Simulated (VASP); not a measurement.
# SrCeTe3 (perovskite type (invented)) in VASP: a series of runs

SrCeTe3 (perovskite type (invented)) is run at these levels: PBEsol; tasks: single point.

Everything below comes from runs of VASP 6.6.1. Logs are shortened: lines on timing, memory, paths and dates and some standing lists are left out, and cuts for length are marked.

**1. The cell of the first run**

The structure is cubic, space group Pm-3m (No. 221). Conventional cell: a = 5.852 Å, b = 5.852 Å, c = 5.852 Å, α = 90.00°, β = 90.00°, γ = 90.00°. Sr (site symmetry m-3m) has 12 Te at 4.14 Å and 8 Ce at 5.07 Å within 5.4 Å. Ce (site symmetry m-3m) has 6 Te at 2.93 Å within 3.9 Å. Te (site symmetry 4/mmm) has 2 Ce at 2.93 Å within 3.9 Å.

**2. Single point, PBEsol**

INCAR

```
SYSTEM = SrCeTe3
ALGO = Normal ; EDIFF = 1E-7
ENCUT = 520 ; GGA = PS
ISIF = 2 ; ISMEAR = 0
LASPH = .TRUE. ; LCHARG = .TRUE.
LELF = .TRUE. ; LREAL = .FALSE.
LVHAR = .TRUE. ; LWAVE = .FALSE.
NBANDS = 28 ; NELM = 80
PREC = Accurate ; SIGMA = 0.01
```

KPOINTS

```
k-points
0
G
  6 6 6
  0 0 0
```

POSCAR

```
SrCeTe3
1.0
    5.8516711542      0.0000000000      0.0000000000
    0.0000000000      5.8516711542      0.0000000000
    0.0000000000      0.0000000000      5.8516711542
Sr Ce Te
1 1 3
Direct
    0.0000000000      0.0000000000      0.0000000000
    0.5000000000      0.5000000000      0.5000000000
    0.5000000000      0.5000000000      0.0000000000
    0.5000000000      0.0000000000      0.5000000000
    0.0000000000      0.5000000000      0.5000000000
```

Potentials or basis: VASP PAW PBE potentials, release 64 (Sr_sv, Ce, Te).

The run is started by

```
> cat potpaw_PBE.64/Sr_sv/POTCAR potpaw_PBE.64/Ce/POTCAR potpaw_PBE.64/Te/POTCAR > POTCAR
> mpirun -np 1 vasp_std > vasp.out
```

OUTCAR:

```text
SYSTEM = SrCeTe3
   EDIFF = 1E-7
   ENCUT = 520
   GGA = PS
   ISIF = 2
   ISMEAR = 0
   LASPH = .TRUE.
   LREAL = .FALSE.
   NELM = 80
   PREC = Accurate

 ion  position               nearest neighbor table
   1  0.000  0.000  0.000-   3 4.14   4 4.14   5 4.14   4 4.14   5 4.14   3 4.14   5 4.14   5 4.14
                             3 4.14   4 4.14   4 4.14   3 4.14
   2  0.500  0.500  0.500-   3 2.93   4 2.93   5 2.93   3 2.93   4 2.93   5 2.93
   3  0.500  0.500  0.000-   2 2.93   2 2.93   1 4.14   1 4.14   1 4.14   1 4.14
   4  0.500  0.000  0.500-   2 2.93   2 2.93   1 4.14   1 4.14   1 4.14   1 4.14
   5  0.000  0.500  0.500-   2 2.93   2 2.93   1 4.14   1 4.14   1 4.14   1 4.14

  LATTYP: Found a simple cubic cell.
 ALAT       =     5.8516711542

  Lattice vectors:

 A1 = (   5.8516711542,   0.0000000000,   0.0000000000)
 A2 = (   0.0000000000,   5.8516711542,   0.0000000000)
 A3 = (   0.0000000000,   0.0000000000,   5.8516711542)

Analysis of symmetry for initial positions (statically):
=====================================================================
 Subroutine PRICEL returns:
 Original cell was already a primitive cell.

 Routine SETGRP: Setting up the symmetry group for a
 simple cubic supercell.

 Subroutine GETGRP returns: Found 48 space group operations
 (whereof 48 operations were pure point group operations)
 out of a pool of 48 trial point group operations.

The static configuration has the point symmetry O_h .

Analysis of symmetry for dynamics (positions and initial velocities):
=====================================================================
 Subroutine PRICEL returns:
 Original cell was already a primitive cell.

 Routine SETGRP: Setting up the symmetry group for a
 simple cubic supercell.

 Subroutine GETGRP returns: Found 48 space group operations
 (whereof 48 operations were pure point group operations)
 out of a pool of 48 trial point group operations.

The dynamic configuration has the point symmetry O_h .

 Subroutine INISYM returns: Found 48 space group operations
 (whereof 48 operations are pure point group operations),
 and found     1 'primitive' translations

----------------------------------------------------------------------------------------

                                     Primitive cell

  volume of cell :     200.3732

  direct lattice vectors                    reciprocal lattice vectors
[... 89 lines left out ...]
   LREAL  =      F    real-space projection
   EDIFFG = 0.1E-05   stopping-criterion for IOM
   NSW    =      0    number of steps for IOM
   IBRION =     -1    ionic relax: 0-MD 1-quasi-New 2-CG
   NFREE  =      0    steps in history (QN), initial steepest desc. (CG)
   ISIF   =      2    stress and relaxation
   ISYM   =      2    0-nonsym 1-usesym 2-fastsym
   POTIM  = 0.5000    time-step for ionic-motion
   TEBEG  =    0.0;   TEEND  =   0.0 temperature during run
   PSTRESS=    0.0 pullay stress
   NELECT =      40.0000    total number of electrons
   NUPDOWN=      -1.0000    fix difference up-down
   EMIN   =  10.00;   EMAX   =-10.00  energy-range for DOS
   EFERMI =   0.00;   METHOD = LEGACY
   ISMEAR =     0;   SIGMA  =   0.01  broadening in eV -4-tet -1-fermi 0-gaus
   EFERMI_NEDOS =   21; number of points for ismear=-14 and -15
   IALGO  =     38    algorithm
   IMIX   =      4    mixing-type and parameters
     AMIX     =   0.40;   BMIX     =  1.00
     AMIX_MAG =   1.60;   BMIX_MAG =  1.00
  volume/ion in A,a.u.               =      40.07       270.44
  Fermi-wavevector in a.u.,A,eV,Ry     =   0.956786  1.808064 12.455316  0.915440
  Thomas-Fermi vector in A             =   2.085746
   LORBIT       =      0    0 simple, 1 ext, 2 COOP (PROOUT), +10 PAW based schemes
   GGA     = PS    functional components
   LHFCALC =     F    Hartree Fock is set to
   AEXX    =    0.0000 exact exchange contribution
   IVDW    =     0    specifies the selected vdW correction
   LEPSILON=     F    determine dielectric tensor
   LRPA    =     F    only Hartree local field effects (RPA)
 non-spin polarized calculation
 Gauss-broadening in eV      SIGMA  =   0.01
  energy-cutoff  :      520.00
  volume of cell :      200.37
 maximum number of plane-waves:      5449
 NGX is ok and might be reduce to    48
   NGX = 21   NGY = 21   NGZ = 21

 number of electron      40.0000002 magnetization

 Free energy of the ion-electron system (eV)
  ---------------------------------------------------
  ext. energy  EPLUGINS =         0.00000000
  ---------------------------------------------------
  free energy    TOTEN  =       -23.97901748 eV

  energy without entropy =      -23.97901748  energy(sigma->0) =      -23.97901748

 E-fermi :   4.1471     XC(G=0):  -8.5057

 val. band max:        4.0865262541   @ k =   0.5000   0.5000   0.5000
 cond. band min:       4.2146223144   @ k =   0.5000   0.5000   0.5000
 fundamental gap:      0.1280960602
 Fermi energy:         4.1470967313

 k-point     1 :       0.0000    0.0000    0.0000
  band No.  band energies     occupation
      1     -33.3376      2.00000
      2     -30.4943      2.00000
      3     -15.2324      2.00000
      4     -15.2324      2.00000
      5     -15.2324      2.00000
      6     -13.4641      2.00000
[... 609 lines left out ...]
     27       4.3933      0.00000
     28       4.9170      0.00000

------------------------ aborting loop because EDIFF is reached ----------------------------------------

  FORCE on cell =-STRESS in cart. coord.  units (eV):
  Direction    XX          YY          ZZ          XY          YZ          ZX
  --------------------------------------------------------------------------------------
  -------------------------------------------------------------------------------------
  Total       -0.0129815     -0.0129815     -0.0129815      0.0000000     -0.0000000      0.0000000
  in kB       -0.1037994     -0.1037994     -0.1037994      0.0000000     -0.0000000      0.0000000
  external PRESSURE =      -0.1037994 kB  Pullay stress =       0.0000000 kB

 VOLUME and BASIS-vectors are now :
 -----------------------------------------------------------------------------
  energy-cutoff  :      520.00
  volume of cell :      200.37
      direct lattice vectors                 reciprocal lattice vectors
     5.851671154  0.000000000  0.000000000     0.170891353  0.000000000  0.000000000
     0.000000000  5.851671154  0.000000000     0.000000000  0.170891353  0.000000000
     0.000000000  0.000000000  5.851671154     0.000000000  0.000000000  0.170891353

 POSITION                                       TOTAL-FORCE (eV/Angst)
 -----------------------------------------------------------------------------------
      0.00000      0.00000      0.00000         0.000000      0.000000      0.000000
      2.92584      2.92584      2.92584         0.000000      0.000000      0.000000
      2.92584      2.92584      0.00000         0.000000      0.000000      0.000000
      2.92584      0.00000      2.92584         0.000000      0.000000      0.000000
      0.00000      2.92584      2.92584         0.000000      0.000000      0.000000
 -----------------------------------------------------------------------------------
    total drift:                                0.000000     -0.000000     -0.000000

  FREE ENERGIE OF THE ION-ELECTRON SYSTEM (eV)
  ---------------------------------------------------
  free  energy   TOTEN  =       -23.9790174757 eV

  energy  without entropy=      -23.9790174757  energy(sigma->0) =      -23.97901748
```

OSZICAR:

```text
N       E                     dE             d eps       ncg     rms          rms(c)
DAV:   1     0.324444743961E+03    0.32444E+03   -0.15791E+04  1120   0.130E+03
DAV:   2     0.271072645723E+02   -0.29734E+03   -0.28350E+03  1460   0.275E+02
[... 11 lines left out ...]
DAV:  14    -0.239790644273E+02    0.20103E-02   -0.65058E-03  1592   0.609E-01    0.863E-02
DAV:  15    -0.239790867249E+02   -0.22298E-04   -0.39997E-04  1832   0.827E-02    0.882E-02
DAV:  16    -0.239790423426E+02    0.44382E-04   -0.56709E-05  1824   0.426E-02    0.514E-02
DAV:  17    -0.239790203288E+02    0.22014E-04   -0.30451E-05  1632   0.372E-02    0.188E-02
DAV:  18    -0.239790200684E+02    0.26039E-06   -0.19603E-06  1644   0.626E-03    0.164E-02
DAV:  19    -0.239790174677E+02    0.26007E-05   -0.47801E-06  1608   0.171E-02    0.256E-03
DAV:  20    -0.239790174757E+02   -0.79922E-08   -0.21572E-07  1084   0.219E-03
   1 F= -.23979017E+02 E0= -.23979017E+02  d E =-.913674E-20
```

stdout:

```text
POSCAR found type information on POSCAR SrCeTe
 POSCAR found :  3 types and       5 ions
 scaLAPACK will be used
 -----------------------------------------------------------------------------
|                                                                             |
|                                                                             |
|     You enforced a specific xc type in the INCAR file but a different       |
|     I HOPE YOU KNOW WHAT YOU ARE DOING!                                     |
|                                                                             |
 -----------------------------------------------------------------------------

 LDA part: xc-table for (Slater+PW92), standard interpolation
 POSCAR, INCAR and KPOINTS ok, starting setup
 FFT: planning ... GRIDC
 FFT: planning ... GRID_SOFT
 FFT: planning ... GRID
 WAVECAR not read
 entering main loop
```

Wall time 4.8 min (1 thread of Intel Xeon Platinum 8175M at 2.50GHz (Skylake/Cascade Lake), shared host); peak memory 0.4 GiB.

What came out:

| Property | Result |
| --- | --- |
| Free energy | -23.9790 eV |
| Pressure | 0.0 GPa |
| Band gap on the k mesh | 0.13 eV |

Caveat: the PAW data sets were made with another functional, which shifts forces and pressure a little; spin-orbit coupling is left out, which moves the levels of the heavy elements; semilocal functionals describe open f shells poorly, which spoils levels, moments and volumes. A k mesh can miss the band edges.

(Continued in part 2 of 2.)
